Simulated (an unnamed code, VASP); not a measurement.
# Al3ZnAs3Se in two plane-wave programs

Aim: how closely do two programs agree when they are given the same cell, functional and k mesh? The cell is generated by rule, not measured, and may not be a known phase. The cell is taken from a series of runs on this material, whose earlier steps may have relaxed, scaled, displaced or heated it; both programs get it as it stands.

Main program and level: unnamed code; plane waves, with VASP 6.6.1 beside it; PBE.

The structure was built from a prototype and need not be the compound's stable phase.

## Step 1: Set-up

Symmetry: Pmm2, No. 25, orthorhombic system. Conventional cell: a = 4.004 Å, b = 4.004 Å, c = 11.325 Å, α = 90.00°, β = 90.00°, γ = 90.00°. Nearest to Al lie 2 As at 2.45 Å and 2 Se at 2.45 Å. Nearest to Al lie 4 As at 2.45 Å. Nearest to As lie 4 Al at 2.45 Å. As has 4 Al at 2.45 Å nearest. Nearest to As lie 2 Zn at 2.45 Å and 2 Al at 2.45 Å. Farther neighbours and most contacts between anions are not listed.

## Step 2: VASP: single point, PBE

With cell and atoms fixed, the geometry can't cause a difference; cores, projectors, grids and the points listed under the comparison can.

Lines of VASP's logs that name or quote its potential files are left out.

Contents of INCAR:

```
SYSTEM = Al3ZnAs3Se
PREC = Accurate
ENCUT = 500
EDIFF = 1E-06
NELM = 120
ISMEAR = 0
SIGMA = 0.1
LREAL = .FALSE.
ALGO = Normal
GGA = PE
NBANDS = 29
LORBIT = 11
LWAVE = .FALSE.
LCHARG = .FALSE.
ISIF = 2
LASPH = .TRUE.
GGA_COMPAT = .FALSE.
EFERMI = MIDGAP
KPAR = 2
```

Contents of POSCAR:

```
Al3ZnAs3Se
1.0
    2.8312500000      2.8312500000      0.0000000000
   -2.8312500000      2.8312500000      0.0000000000
    0.0000000000      0.0000000000     11.3250000000
Al As Se Zn
3 3 1 1
Direct
    0.0000000000      0.0000000000      0.0000000000
    0.5000000000      0.5000000000      0.2500000000
    0.0000000000      0.0000000000      0.5000000000
    0.5000000000      0.0000000000      0.1250000000
    0.0000000000      0.5000000000      0.3750000000
    0.5000000000      0.0000000000      0.6250000000
    0.0000000000      0.5000000000      0.8750000000
    0.5000000000      0.5000000000      0.7500000000
```

Contents of KPOINTS:

```
Automatic mesh
0
Gamma
4 4 2
0 0 0
```

PAW data sets: Al, As, Se and Zn (PBE family, release 64).

Started as:

```console
mpirun -np 2 vasp_std
```

Numbers of over 12 decimals in the logs are rounded to 6 here.

Log:

```text
[banner, memory and clock lines left out]
running    2 mpi-ranks, on    1 nodes
 distrk:  each k-point on    1 cores,    2 groups
 distr:  one band on    1 cores,    1 groups

 POSCAR found type information on POSCAR AlAsSeZn
 POSCAR found :  4 types and       8 ions
 LDA part: xc-table for (Slater+PW92), standard interpolation
 POSCAR, INCAR and KPOINTS ok, starting setup
 FFT: planning ... GRIDC
 FFT: planning ... GRID_SOFT
 FFT: planning ... GRID
 WAVECAR not read
 entering main loop
       N       E                     dE             d eps       ncg     rms          rms(c)
DAV:   1     0.204083859042E+03    0.20408E+03   -0.16160E+04  1044   0.123E+03
DAV:   2    -0.149787253703E+02   -0.21906E+03   -0.20983E+03  1218   0.250E+02
DAV:   3    -0.345493473958E+02   -0.19571E+02   -0.19343E+02  1272   0.759E+01
DAV:   4    -0.349687947517E+02   -0.41945E+00   -0.41878E+00  1297   0.118E+01
DAV:   5    -0.349753235242E+02   -0.65288E-02   -0.65282E-02  1374   0.150E+00    0.734E+00
DAV:   6    -0.337702309007E+02    0.12051E+01   -0.21451E+00  1436   0.326E+01    0.504E+00
DAV:   7    -0.336376126657E+02    0.13262E+00   -0.21989E+00  1274   0.706E+00    0.179E+00
DAV:   8    -0.336392588549E+02   -0.16462E-02   -0.15908E-01  1221   0.207E+00    0.846E-01
DAV:   9    -0.336390382195E+02    0.22064E-03   -0.19405E-02  1234   0.745E-01    0.173E-01
DAV:  10    -0.336395440944E+02   -0.50587E-03   -0.94967E-04  1269   0.222E-01    0.108E-01
DAV:  11    -0.336398976297E+02   -0.35354E-03   -0.47942E-04  1194   0.123E-01    0.275E-02
DAV:  12    -0.336399396707E+02   -0.42041E-04   -0.62988E-05  1320   0.689E-02    0.128E-02
DAV:  13    -0.336399438874E+02   -0.42166E-05   -0.17443E-05  1281   0.371E-02    0.474E-03
DAV:  14    -0.336399450143E+02   -0.11269E-05   -0.34702E-06  1152   0.137E-02    0.201E-03
DAV:  15    -0.336399452970E+02   -0.28268E-06   -0.50200E-07   732   0.609E-03
   1 F= -.33639945E+02 E0= -.33639935E+02  d E =-.197705E-04
```

From OUTCAR (step 2):

```text
ion  position               nearest neighbor table
   1  0.000  0.000  0.000-   4 2.45   7 2.45   7 2.45   4 2.45
   2  0.500  0.500  0.250-   4 2.45   5 2.45   4 2.45   5 2.45
   3  0.000  0.000  0.500-   5 2.45   6 2.45   5 2.45   6 2.45
   4  0.500  0.000  0.125-   1 2.45   2 2.45   2 2.45   1 2.45
   5  0.000  0.500  0.375-   2 2.45   3 2.45   3 2.45   2 2.45
   6  0.500  0.000  0.625-   3 2.45   8 2.45   8 2.45   3 2.45
   7  0.000  0.500  0.875-   1 2.45   8 2.45   1 2.45   8 2.45
   8  0.500  0.500  0.750-   6 2.45   7 2.45   6 2.45   7 2.45

  LATTYP: Found a simple tetragonal cell.
 ALAT       =     4.0039921485
 C/A-ratio  =     2.8284271247

 Subroutine GETGRP returns: Found  4 space group operations
 (whereof  4 operations were pure point group operations)

The static configuration has the point symmetry C_2v.

 Found     18 irreducible k-points:

   k-points           NKPTS =     18   k-points in BZ     NKDIM =     18   number of bands    NBANDS=     29

   dimension x,y,z NGX =    30 NGY =   30 NGZ =   84
   dimension x,y,z NGXF=    60 NGYF=   60 NGZF=  168

   ENCUT  =  500.0 eV  36.75 Ry    6.06 a.u.   7.30  7.30 20.65*2*pi/ulx,y,z

   NELECT =      42.0000    total number of electrons

 k-points in reciprocal lattice and weights: Automatic mesh
   0.00000000  0.00000000  0.00000000       0.031
   0.25000000  0.00000000  0.00000000       0.062
   0.00000000  0.25000000  0.00000000       0.062
   0.50000000  0.00000000  0.00000000       0.031
   0.00000000  0.50000000  0.00000000       0.031
   0.25000000  0.25000000  0.00000000       0.125
   0.50000000  0.25000000  0.00000000       0.062
  -0.25000000  0.50000000  0.00000000       0.062
   0.50000000  0.50000000  0.00000000       0.031
[...]
-0.25000000  0.50000000  0.50000000       0.062
   0.50000000  0.50000000  0.50000000       0.031

 average (electrostatic) potential at core
       1 -77.5036       2 -76.7397       3 -76.2397       4 -50.3489       5 -49.8753
       6 -49.3663       7 -55.1507       8 -35.3474

 E-fermi :   4.3892

 k-point     1 :       0.0000    0.0000    0.0000
  band No.  band energies     occupation
    ...
     17       2.3123      2.00000
     18       2.4991      2.00000
     19       3.3805      2.00000
     20       3.5744      2.00000
     21       4.1036      1.99995
     22       4.6181      0.00121
     23       5.2257      0.00000
     24       5.6205      0.00000
     25       6.0021      0.00000
     26       6.4940      0.00000
    ...

 k-point     2 :       0.2500    0.0000    0.0000
  band No.  band energies     occupation
    ...
     17       1.8999      2.00000
     18       2.2250      2.00000
     19       2.6171      2.00000
     20       2.6777      2.00000
     21       4.1218      1.99984
     22       5.1920      0.00000
     23       6.0691      0.00000
     24       6.7198      0.00000
     25       7.2521      0.00000
     26       7.8074      0.00000
    ...

 k-point     3 :       0.0000    0.2500    0.0000
  band No.  band energies     occupation
    ...
     17       1.9705      2.00000
     18       2.2312      2.00000
     19       2.5141      2.00000
     20       2.7839      2.00000
     21       3.4924      2.00000
     22       5.6753      0.00000
     23       6.4121      0.00000
     24       6.4762      0.00000
     25       6.9124      0.00000
     26       7.5206      0.00000
    ...

  Total        3.5454080      3.5454080      2.0898125     -0.0004226      0.0000000      0.0000000
  in kB       31.2861527     31.2861527     18.4413735     -0.0037294      0.0000000      0.0000000
  external PRESSURE =      27.0045596 kB  Pullay stress =       0.0000000 kB

  energy-cutoff  :      500.00
  volume of cell :      181.56
      direct lattice vectors                 reciprocal lattice vectors
     2.831250000  2.831250000  0.000000000     0.176600442  0.176600442  0.000000000
    -2.831250000  2.831250000  0.000000000    -0.176600442  0.176600442  0.000000000
     0.000000000  0.000000000 11.325000000     0.000000000  0.000000000  0.088300221

 POSITION                                       TOTAL-FORCE (eV/Angst)
 -----------------------------------------------------------------------------------
      0.00000      0.00000      0.00000        -0.000000     -0.000000      0.433584
      0.00000      2.83125      2.83125        -0.000000     -0.000000      0.354461
      0.00000      0.00000      5.66250        -0.000000     -0.000000      0.522339
      1.41562      1.41562      1.41562         0.000000      0.000000     -0.447351
     -1.41562      1.41562      4.24687        -0.000000     -0.000000     -0.352934
      1.41562      1.41562      7.07812        -0.000000     -0.000000      0.285745
     -1.41562      1.41562      9.90937        -0.000000     -0.000000      0.471340
      0.00000      2.83125      8.49375        -0.000000     -0.000000     -1.267184
 -----------------------------------------------------------------------------------
    total drift:                               -0.000000      0.000000     -0.000004

  FREE ENERGIE OF THE ION-ELECTRON SYSTEM (eV)
  ---------------------------------------------------
  free  energy   TOTEN  =       -33.6399452970 eV

  energy  without entropy=      -33.6399255264  energy(sigma->0) =      -33.63993541

 total charge
# of ion       s       p       d       tot
------------------------------------------
    1        0.400   0.350   0.000   0.750
    2        0.403   0.371   0.000   0.774
    3        0.402   0.369   0.000   0.771
    4        1.191   1.691   0.024   2.906
    5        1.191   1.688   0.025   2.904
    6        1.190   1.648   0.024   2.862
    7        1.440   2.456   0.035   3.932
    8        0.568   0.472   9.767  10.807
--------------------------------------------------
tot          6.785   9.046   9.875  25.706

[... 3 further parts left out ...]
```

The run ends at a pressure of 2.70 GPa, with forces up to 1.3 eV/Å.

## Step 3: unnamed code: single point, PBE

The unnamed code runs on its default PAW (the set named soft_2) files.

The same cell, functional, mesh and smearing now go to the unnamed code, which takes its cutoff from its data sets.

Contents of input.yaml:

```yaml
crystal:
  lattice:
    - [2.83125, 2.83125, 0.0]
    - [-2.83125, 2.83125, 0.0]
    - [0.0, 0.0, 11.325]
  atoms:
    - { symbol: Al, position: [0.0, 0.0, 0.0] }
    - { symbol: Al, position: [0.5, 0.5, 0.25] }
    - { symbol: Al, position: [0.0, 0.0, 0.5] }
    - { symbol: As, position: [0.5, 0.0, 0.125] }
    - { symbol: As, position: [1.0, 0.5, 0.375] }
    - { symbol: As, position: [0.5, 0.0, 0.625] }
    - { symbol: Se, position: [1.0, 0.5, 0.875] }
    - { symbol: Zn, position: [0.5, 0.5, 0.75] }
kpoints:
  mp_grid: { grid: [4, 4, 2] }
hamiltonian:
  xc: pbe
scf:
  occupations: { method: gaussian, width: 0.1 }
output:
  forces: true
  stress: true
  eigenvalues: true
```

Started as:

```console
dft run input.yaml --threads 4 --pin off --max-ram 14336MiB --backend cpu --events-out ev --progress --plain --runs-dir out
```

Log:

```text
Engine: dft, x86_64-unknown-linux-gnu
Pseudopotentials: kind: paw
Pseudopotential: Al, paw, valence charge 3, recommended cutoff 420 eV (normal), Al.paw
Pseudopotential: As, paw, valence charge 15, recommended cutoff 420 eV (normal), As.paw
Pseudopotential: Se, paw, valence charge 16, recommended cutoff 420 eV (normal), Se.paw
Pseudopotential: Zn, paw, valence charge 12, recommended cutoff 420 eV (normal), Zn.paw
Functional definition: PBE
  parameter kappa = 0.804
  parameter beta = 0.066725
  exchange = pbe_x(kappa = kappa, mu = beta*pi^2/3)
  correlation = pbe_c(beta = beta)
Crystal: 8 atoms, lattice volume = 181.562 Å³
Basis set: ecut = 420 eV, 3549 PW (Γ), exchange–correlation on 54×54×160 points (8 copies of the dense FFT grid, shifted against one another)
Bands: 50, of which v1, the nominal top of the filled ones, is band 41 counted from 1 (40 counted from 0)
Symmetry: 4 space group operations
Space group: Pmm2 (ITA 25), of the structure as read, at distance tolerance 5.7e-5 Å
k-points: 18 of 32
Non-local potential: Al, projectors of the file, l = 0: 2, l = 1: 2, l = 2: 1
Non-local potential: As, projectors of the file, l = 0: 2, l = 1: 2, l = 2: 3, l = 3: 1
Non-local potential: Se, projectors of the file, l = 0: 2, l = 1: 2, l = 2: 3, l = 3: 1
Non-local potential: Zn, projectors of the file, l = 0: 2, l = 1: 2, l = 2: 3, l = 3: 1
PAW form: soft (Blöchl's): semilocal exchange-correlation on the pseudo side does not see the compensation charge
PAW one-centre angular grid: Al, 110 points (default); XC on 64 Gauss nodes
PAW one-centre angular grid: As, 590 points (default); XC on 64 Gauss nodes
PAW one-centre angular grid: Se, 590 points (default); XC on 64 Gauss nodes
PAW one-centre angular grid: Zn, 590 points (default); XC on 64 Gauss nodes
Initial density: superposition of atomic densities (neutral atoms: chi_scale 0, normalization atom), corrected by the library's trained network
Initial wavefunctions: pseudopotential atomic-orbital guess
Functional: x = pbe(κ = 0.804, μ = 0.219515), c = pbe(β = 0.066725)
SCF iter   1: F=—  HF=-24972.833075 eV  |F-HF|=—  |Δ(HF+E_count)|=         —  Δρ=1.56e-3  dr2=1.27e-2  ethr=1.77e-3  ⟨swp⟩=7.5  Hψ=3733  notcnv=0
preconditioner: auto → Resta (q_TF=auto, 2.390 Å⁻¹)  ε∞=4.7  [insulator: Δε(μ)=0.591 eV  Ē_g=9.228 eV  σ=0.100 eV  W_gap=1.00  n_scr=48 (ndim 8)  ℏωp=17.9 eV  f_vac=0.019  D(μ)=0.00/eV (n_scr^D=0)  ε∞_Penn≈4.7]
SCF iter   2: F=—  HF=-24972.830580 eV  |F-HF|=—  |Δ(HF+E_count)|=   2.50e-3  Δρ=8.73e-4  dr2=2.54e-3  ethr=1.54e-5  ⟨swp⟩=1.7  Hψ=1062  notcnv=0  defer=1
SCF iter   3: F=—  HF=-24972.830279 eV  |F-HF|=—  |Δ(HF+E_count)|=   3.00e-4  Δρ=3.17e-4  dr2=2.77e-4  ethr=3.09e-6  ⟨swp⟩=2.0  Hψ=1558  notcnv=0
automatic band count: iteration 3 solves 49 bands in place of 50: the levels show a gap, and the empty bands left out lie too high to hold charge; the band table lists the bands solved (type scf.n_extra_bands for more)
SCF iter   4: F=—  HF=-24972.830176 eV  |F-HF|=—  |Δ(HF+E_count)|=   1.04e-4  Δρ=1.57e-4  dr2=6.16e-5  ethr=3.38e-7  ⟨swp⟩=2.0  Hψ=1569  notcnv=0
SCF iter   5: F=—  HF=-24972.830254 eV  |F-HF|=—  |Δ(HF+E_count)|=   7.81e-5  Δρ=9.87e-5  dr2=1.39e-5  ethr=7.52e-8  ⟨swp⟩=2.0  Hψ=1204  notcnv=0
SCF iter   6: F=—  HF=-24972.830252 eV  |F-HF|=—  |Δ(HF+E_count)|=   2.30e-6  Δρ=4.13e-5  dr2=3.29e-6  ethr=1.70e-8  ⟨swp⟩=2.0  Hψ=1147  notcnv=0
SCF iter   7: F=—  HF=-24972.830254 eV  |F-HF|=—  |Δ(HF+E_count)|=   2.06e-6  Δρ=1.14e-5  dr2=3.43e-7  ethr=4.01e-9  ⟨swp⟩=2.0  Hψ=1205  notcnv=0
SCF iter   8: F=-24972.830254 eV  HF=-24972.830254 eV  |F-HF|=1.74e-8  |Δ(HF+E_count)|=   4.75e-7  Δρ=2.98e-6  dr2=2.25e-8  ethr=1.22e-10  ⟨swp⟩=8.5  Hψ=3805  notcnv=0
SCF 1 converged in 8 iterations: F = -24972.830254 eV  dr2 = 2.25e-8
  greatest PAW one-centre occupation: 1.000 electrons in one spin orbital (limit 2), on the Se atom at site 6 (counted from 0), in its partial waves of l = 2
SCF converged after 8 iterations
Free energy (F): -24972.830254 eV
Harris-Foulkes:  -24972.830254 eV  (|F-HF|=1.74e-8)
Internal energy: -24972.830240 eV  (E = F + TS)
E sigma→0 (E₀):  -24972.830247 eV
Entropy (-TS):   -0.000015 eV (-0.002 meV/atom)
Fermi energy:    7.542864 eV
--- Per-component energies (eV) ---
  E_band       = -1183.850738
  E_kinetic    = 630.954949
  E_local      = -11499.523492  (includes V_loc(G=0)·N_el)
  E_nonlocal   = -1963.223940
  E_hartree    = 5808.385747
  E_xc         = -599.139898
  E_vxc        = -476.050594  (∫ρ·V_xc dr)
  E_paw        = -10646.993869  (= ΣΔE_a)
  E_vpaw       = 507.223040  (= ΣTr[D̂ρ^β])
  E_aug_tail   = -0.000909  (compensation charges beyond the density's cutoff)
  E_ewald      = -6703.288829
  E_smearing   = -0.000015  (= −TS)
  E_closure    = 0.000000  (closes the sum)
  Σ components = -24972.830254   (vs F -24972.830254, Δ=0.00e0)
--- Forces (eV/Å), atoms counted from 1 ---
  atom   1  Al     0.00000000     0.00000000     0.44408411
  atom   2  Al    -0.00000000     0.00000000     0.35650440
  atom   3  Al     0.00000000     0.00000000     0.52155469
  atom   4  As    -0.00000000     0.00000000    -0.44893484
  atom   5  As    -0.00000000     0.00000000    -0.35514388
  atom   6  As     0.00000000    -0.00000000     0.28740235
  atom   7  Se    -0.00000000    -0.00000000     0.45340667
  atom   8  Zn    -0.00000000     0.00000000    -1.25882743
  max |Σ_I F_I| component: 4.61e-5 eV/Å
--- Stress (GPa, compression-positive) ---
        2.938127      -0.017109       0.000000
       -0.017109       2.938127      -0.000000
        0.000000      -0.000000       1.664702
  P = ⅓ Tr σ = 2.5137 GPa (25.137 kbar)
--- Band table (eV; the first three rows and the last of 18) ---
  k-point 0: bands = [... 37 lower, 5.6533, 6.5310, 6.7259, 7.2518, 7.7780, 8.3776, 8.7853, 9.1658, ... 4 higher]
  k-point 1: bands = [... 37 lower, 5.7859, 5.7884, 6.5111, 7.1209, 8.0163, 8.6671, 8.8790, 9.5495, ... 4 higher]
  k-point 2: bands = [... 37 lower, 5.3833, 5.6684, 5.9375, 6.6445, 8.8375, 9.5668, 9.6403, 10.0659, ... 4 higher]
  k-point 17: bands = [... 37 lower, 4.2173, 4.4061, 4.4173, 4.9049, 8.6803, 9.1023, 9.5361, 9.5591, ... 4 higher]
```

Wall time 3.8 s (4 threads of Intel Xeon Platinum 8375C at 2.90GHz (Ice Lake), shared host); peak memory 0.6 GiB.

Reading the cycles: dr2 is the Hartree energy of the density residual (eV), the measure of convergence; HF is the Harris–Foulkes estimate of the energy, which meets the free energy F at convergence.

The run ends at a pressure of 2.51 GPa, with forces up to 1.3 eV/Å.

## Step 4: Side by side

Known differences besides the potentials themselves: the data sets hold 82 valence electrons in the unnamed code (on its default PAW (the set named soft_2) files) and 42 in VASP; the cutoff is 420 eV in the unnamed code and 500 eV in VASP. Total energies have different zeros and are not compared.

Both answers:

```csv
quantity,unnamed code,VASP,difference
pressure (GPa),2.51,2.70,-0.19
gap on the k mesh (eV),0.489,0.477,+0.012
```

Forces (eV/Å; atoms numbered as in POSCAR):

```csv
atom,"unnamed code x, y, z","VASP x, y, z"
Al1,"0.000, 0.000, 0.444","0.000, 0.000, 0.434"
Al2,"0.000, 0.000, 0.357","0.000, 0.000, 0.354"
Al3,"0.000, 0.000, 0.522","0.000, 0.000, 0.522"
As4,"0.000, 0.000, -0.449","0.000, 0.000, -0.447"
As5,"0.000, 0.000, -0.355","0.000, 0.000, -0.353"
As6,"0.000, 0.000, 0.287","0.000, 0.000, 0.286"
Se7,"0.000, 0.000, 0.453","0.000, 0.000, 0.471"
Zn8,"0.000, 0.000, -1.259","0.000, 0.000, -1.267"
```

The forces differ by 4.6 meV/Å r.m.s., which is 1.4 % of the r.m.s. force of 0.343 eV/Å (both taken over all components). A gap on the mesh is an upper bound, since the band edges may lie between its points.

## Step 5: Outcome

| Property | Result |
| --- | --- |
| r.m.s. force difference (single point, PBE) | 1.4 % of the r.m.s. force |

The r.m.s. force difference is 1.4 % of the r.m.s. force (single point, PBE), within the 3 % picked in this series as the mark of a large difference. The data sets hold unlike numbers of valence electrons (82 in the unnamed code and 42 in VASP), so part of the differences may come from the potentials. How closely two codes agree says nothing of how well the functional describes the real material.

[Lines on the potential files, build, host, timing and source positions are cut from VASP's logs without a mark.]

[Logs are printed without paths, hosts, clocks, repeated set-up lines and the standing remarks that a program may print on its own settings, such as how far it seeks lower states.]

[Hosts, paths, dates, database ids (printed as entryN), source tags and the programs' standing remarks are cut or masked in the printed files.]

[VASP runs that did not converge can be left out without a line of their own.]
